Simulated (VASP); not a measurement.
Data:

```yaml
crystal:
  lattice:
    - [1.94059, -3.24030, 0.00000]
    - [1.94059, 3.24030, 0.00000]
    - [0.00000, 0.00000, 12.05538]
  atoms:
    - { symbol: La, position: [0.00000, 0.00000, 0.50000] }
    - { symbol: La, position: [0.00000, 0.00000, 0.00000] }
    - { symbol: La, position: [0.33333, 0.66667, 0.25000] }
    - { symbol: La, position: [0.68979, 0.35646, 0.75000] }
```

Level of theory: PBE GGA, VASP's PBE PAW potentials (set 64) (plane waves; VASP). Run with 400 eV cut-off, 8×8×3 Γ-centred mesh, first-order Methfessel-Paxton smearing of 0.10 eV, potentials La.

Task: Predict the energy per atom (σ→0), band gap (on the k-mesh) with the smallest direct gap where there is one.

Result: 
The band gap (on the k-mesh) is none (metal, semimetal or under 0.01 eV) and the energy per atom (σ→0) comes out as -4.880 eV/atom.

Total energies compare only between runs with the same potentials, cut-off and functional.

The compound is La in the dhcp structure. The cell was not relaxed at this level.
